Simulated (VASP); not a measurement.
# Zn6Sn3As2 (Amm2) in VASP: single point with r2SCAN

Aim: the single point of Zn6Sn3As2 with r2SCAN.

Program: VASP 6.6.1. These are calculated values, not measurements. Logs are shortened: lines on timing, memory, paths and dates and some standing lists are left out, and cuts for length are marked.

## Step 1: The cell of the first run

The typed cell holds 11 atoms: a = 7.768 Å, b = 7.768 Å, c = 4.122 Å, α = 90.00°, β = 90.00°, γ = 60.00°.

## Step 2: Single point, r2SCAN

File POSCAR:

```
Zn6Sn3As2
1.0
    3.8841170000      6.7274870000      0.0000000000
   -3.8841170000      6.7274870000      0.0000000000
    0.0000000000      0.0000000000      4.1220060000
As Zn Sn
2 6 3
Direct
    0.3333000000      0.3334000000      0.0000000000
    0.6667000000      0.6666000000      0.0000000000
    0.7128000000      0.2872000000      0.5000000000
    0.2872000000      0.0000000000      0.5000000000
    0.0000000000      0.7128000000      0.5000000000
    0.1916000000      0.8084000000      0.0000000000
    0.8084000000      0.0000000000      0.0000000000
    0.0000000000      0.1916000000      0.0000000000
    0.3871000000      0.6129000000      0.5000000000
    0.6129000000      0.0000000000      0.5000000000
    0.0000000000      0.3871000000      0.5000000000
```

File INCAR.step1:

```
  ALGO = Normal
  EDIFF = 1E-4
  ENCUT = 520
  GGA = PE
  ISMEAR = 0
  KPAR = 4
  LASPH = True
  LCHARG = False
  LREAL = False
  LWAVE = True
  NBANDS = 73
  NELM = 100
  PREC = Accurate
  SIGMA = 0.1933
```

File INCAR.step2:

```
  ALGO = Normal
  EDIFF = 1E-6
  ENCUT = 520
  ISIF = 2
  ISMEAR = 0
  ISTART = 1
  KPAR = 4
  LASPH = True
  LCHARG = False
  LMIXTAU = True
  LREAL = False
  LWAVE = False
  METAGGA = R2SCAN
  NBANDS = 73
  NELM = 100
  PREC = Accurate
  SIGMA = 0.1933
```

File KPOINTS:

```
k-points
0
Gamma
  5 5 8
```

Potentials or basis: VASP PAW PBE potentials, release 64 (As, Zn, Sn_d).

The run is started by

```sh
cat potpaw_PBE.64/As/POTCAR potpaw_PBE.64/Zn/POTCAR potpaw_PBE.64/Sn_d/POTCAR > POTCAR
cp INCAR.step1 INCAR
mpirun -np 4 vasp_std > vasp.out
cp INCAR.step2 INCAR
mpirun -np 4 vasp_std > vasp.out
```

OUTCAR:

```text
EDIFF = 1E-6
   ENCUT = 520
   ISIF = 2
   ISMEAR = 0
   ISTART = 1
   LASPH = True
   LREAL = False
   METAGGA = R2SCAN
   NELM = 100
   PREC = Accurate

 ion  position               nearest neighbor table
   1  0.333  0.333  0.000-   9 3.17   9 3.17  11 3.17  11 3.17  10 3.17  10 3.17
   2  0.667  0.667  0.000-  11 3.17  11 3.17   9 3.17   9 3.17  10 3.17  10 3.17
   3  0.713  0.287  0.500-   9 2.53  10 2.70  11 2.70   8 2.85   7 2.85   7 2.85   8 2.85
   4  0.287  0.000  0.500-  10 2.53   9 2.70  11 2.70   6 2.85   6 2.85   8 2.85   8 2.85
   5  0.000  0.713  0.500-  11 2.53   9 2.70  10 2.70   6 2.85   6 2.85   7 2.85   7 2.85
   6  0.192  0.808  0.000-   9 2.56   9 2.56   7 2.58   8 2.58   4 2.85   4 2.85   5 2.85   5 2.85

   7  0.808  0.000  0.000-  10 2.56  10 2.56   8 2.58   6 2.58   3 2.85   3 2.85   5 2.85   5 2.85

   8  0.000  0.192  0.000-  11 2.56  11 2.56   7 2.58   6 2.58   3 2.85   3 2.85   4 2.85   4 2.85

   9  0.387  0.613  0.500-   3 2.53   6 2.56   6 2.56   4 2.70   5 2.70   1 3.17   1 3.17   2 3.17
                             2 3.17
  10  0.613  0.000  0.500-   4 2.53   7 2.56   7 2.56   3 2.70   5 2.70   2 3.17   2 3.17   1 3.17
                             1 3.17
  11  0.000  0.387  0.500-   5 2.53   8 2.56   8 2.56   3 2.70   4 2.70   2 3.17   2 3.17   1 3.17
                             1 3.17

  LATTYP: Found a hexagonal cell.
 ALAT       =     7.7682331456
 C/A-ratio  =     0.5306233635

  Lattice vectors:

 A1 = (   3.8841170000,  -6.7274870000,   0.0000000000)
 A2 = (   3.8841170000,   6.7274870000,   0.0000000000)
 A3 = (   0.0000000000,   0.0000000000,   4.1220060000)

Analysis of symmetry for initial positions (statically):
=====================================================================
 Subroutine PRICEL returns:
 Original cell was already a primitive cell.

 Routine SETGRP: Setting up the symmetry group for a
 hexagonal supercell.

 Subroutine GETGRP returns: Found  4 space group operations
 (whereof  4 operations were pure point group operations)
 out of a pool of 24 trial point group operations.

The static configuration has the point symmetry C_2v.

Analysis of symmetry for dynamics (positions and initial velocities):
=====================================================================
 Subroutine PRICEL returns:
 Original cell was already a primitive cell.

 Routine SETGRP: Setting up the symmetry group for a
 hexagonal supercell.

 Subroutine GETGRP returns: Found  4 space group operations
 (whereof  4 operations were pure point group operations)
 out of a pool of 24 trial point group operations.

[... 130 lines left out ...]
   NUPDOWN=      -1.0000    fix difference up-down
   EMIN   =  10.00;   EMAX   =-10.00  energy-range for DOS
   EFERMI =   0.00;   METHOD = LEGACY
   ISMEAR =     0;   SIGMA  =   0.19  broadening in eV -4-tet -1-fermi 0-gaus
   EFERMI_NEDOS =   21; number of points for ismear=-14 and -15
   IALGO  =     38    algorithm
   IMIX   =      4    mixing-type and parameters
     AMIX     =   0.40;   BMIX     =  1.00
     AMIX_MAG =   1.60;   BMIX_MAG =  1.00
  volume/ion in A,a.u.               =      19.58       132.16
  Fermi-wavevector in a.u.,A,eV,Ry     =   1.361823  2.573473 25.232862  1.854563
  Thomas-Fermi vector in A             =   2.488366
   LORBIT       =      0    0 simple, 1 ext, 2 COOP (PROOUT), +10 PAW based schemes
   METAGGA = R2SCAN    functional components
   LHFCALC =     F    Hartree Fock is set to
   AEXX    =    0.0000 exact exchange contribution
   IVDW    =     0    specifies the selected vdW correction
   LEPSILON=     F    determine dielectric tensor
   LRPA    =     F    only Hartree local field effects (RPA)
 non-spin polarized calculation
 Gauss-broadening in eV      SIGMA  =   0.19
  energy-cutoff  :      520.00
  volume of cell :      215.42
 maximum number of plane-waves:      5841
 NGX is ok and might be reduce to    60
   NGX = 29   NGY = 29   NGZ = 15

 number of electron     123.9999941 magnetization

 Free energy of the ion-electron system (eV)
  ---------------------------------------------------
  ext. energy  EPLUGINS =         0.00000000
  ---------------------------------------------------
  free energy    TOTEN  =      -152.84755533 eV

  energy without entropy =     -152.75472156  energy(sigma->0) =     -152.80113845

 E-fermi :   5.1895     XC(G=0): -11.5860

 val. band max:        5.1887448024   @ k =   0.4000   0.0000   0.1250
 cond. band min:       5.2045640205   @ k =   0.0000   0.0000   0.5000
 fundamental gap:      0.0158192181
 Fermi energy:         5.1895027666

 k-point     1 :       0.0000    0.0000    0.0000
  band No.  band energies     occupation
      1     -17.0904      2.00000
      2     -17.0807      2.00000
      3     -17.0805      2.00000
      4     -17.0596      2.00000
      5     -17.0595      2.00000
      6     -17.0582      2.00000
[... 1813 lines left out ...]
     72      10.0043      0.00000
     73      10.0418      0.00000

 [... further k-points ...]

------------------------ aborting loop because EDIFF is reached ----------------------------------------

  FORCE on cell =-STRESS in cart. coord.  units (eV):
  Direction    XX          YY          ZZ          XY          YZ          ZX
  --------------------------------------------------------------------------------------
  -------------------------------------------------------------------------------------
  Total        7.5241430      7.5248349      5.2338292      0.0006011      0.0000000      0.0000000
  in kB       55.9607902     55.9659359     38.9265885      0.0044705      0.0000000      0.0000000
  external PRESSURE =      50.2844382 kB  Pullay stress =       0.0000000 kB

 VOLUME and BASIS-vectors are now :
 -----------------------------------------------------------------------------
  energy-cutoff  :      520.00
  volume of cell :      215.42
      direct lattice vectors                 reciprocal lattice vectors
     3.884117000  6.727487000  0.000000000     0.128729387  0.074321957  0.000000000
    -3.884117000  6.727487000  0.000000000    -0.128729387  0.074321957  0.000000000
     0.000000000  0.000000000  4.122006000     0.000000000  0.000000000  0.242600326

 POSITION                                       TOTAL-FORCE (eV/Angst)
 -----------------------------------------------------------------------------------
     -0.00039      4.48522      0.00000        -0.000164      0.000040      0.000000
      0.00039      8.96976      0.00000         0.000117     -0.000122      0.000000
      1.65308      6.72749      2.06100         0.591899     -0.000229      0.000000
      1.11552      1.93213      2.06100        -0.295738     -0.512234      0.000000
     -2.76860      4.79535      2.06100        -0.296148      0.512485      0.000000
     -2.39572      6.72749      0.00000        -1.079597     -0.000221      0.000000
      3.13992      5.43850      0.00000         0.539604      0.934621      0.000000
     -0.74420      1.28899      0.00000         0.539607     -0.935069      0.000000
     -0.87703      6.72749      2.06100         1.036386      0.000362      0.000000
      2.38058      4.12328      2.06100        -0.518086     -0.897351      0.000000
     -1.50354      2.60421      2.06100        -0.517880      0.897717      0.000000
 -----------------------------------------------------------------------------------
    total drift:                                0.000380     -0.000335     -0.000000

  FREE ENERGIE OF THE ION-ELECTRON SYSTEM (eV)
  ---------------------------------------------------
  free  energy   TOTEN  =      -152.8475553301 eV

  energy  without entropy=     -152.7547215610  energy(sigma->0) =     -152.80113845
```

OSZICAR.step1:

```text
N       E                     dE             d eps       ncg     rms          rms(c)
DAV:   1     0.126631272569E+04    0.12663E+04   -0.57126E+04  6634   0.255E+03
DAV:   2     0.188765480468E+03   -0.10775E+04   -0.10555E+04  6570   0.671E+02
DAV:   3    -0.104154739810E+02   -0.19918E+03   -0.19346E+03  6826   0.227E+02
DAV:   4    -0.245094779755E+02   -0.14094E+02   -0.13680E+02  7499   0.611E+01
DAV:   5    -0.249007129394E+02   -0.39123E+00   -0.38933E+00  7425   0.969E+00    0.838E+00
DAV:   6    -0.238703818295E+02    0.10303E+01   -0.61522E+00  7843   0.277E+01    0.660E+00
DAV:   7    -0.238256408357E+02    0.44741E-01   -0.87593E-01  7257   0.954E+00    0.357E+00
DAV:   8    -0.238099250759E+02    0.15716E-01   -0.28744E-01  8236   0.875E+00    0.874E-01
DAV:   9    -0.238038820833E+02    0.60430E-02   -0.58765E-02  7372   0.443E+00    0.296E-01
DAV:  10    -0.238040486344E+02   -0.16655E-03   -0.24130E-02  7723   0.121E+00    0.127E-01
DAV:  11    -0.238044185907E+02   -0.36996E-03   -0.61704E-03  7034   0.120E+00    0.103E-01
DAV:  12    -0.238043768287E+02    0.41762E-04   -0.84809E-04  6246   0.583E-01
   1 F= -.23804377E+02 E0= -.23754732E+02  d E =-.992898E-01
```

Run time: 9.9 min. Hardware: 4 MPI ranks of Intel Xeon Platinum 8259CL at 2.50GHz (Skylake/Cascade Lake), shared host; peak memory 0.76 GiB.

What came out:

```
Free energy            : -152.8476 eV
Pressure               : 5.0 GPa
Largest force          : 1.080 eV/Å
Band gap on the k mesh : zero (bands 62 and 63 overlap by 1.20 eV)
```

Forces in eV/Å, atoms in the order of the input:
```
As   0.000  0.000  0.000
As   0.000  0.000  0.000
Zn   0.592  0.000  0.000
Zn  -0.296 -0.512  0.000
Zn  -0.296  0.512  0.000
Zn  -1.080  0.000  0.000
Zn   0.540  0.935  0.000
Zn   0.540 -0.935  0.000
Sn   1.036  0.000  0.000
Sn  -0.518 -0.897  0.000
Sn  -0.518  0.898  0.000
```

Caveat: the cell stands under pressure; the PAW data sets were made with another functional, which shifts forces and pressure a little; spin-orbit coupling is left out, which moves the levels of the heavy elements.
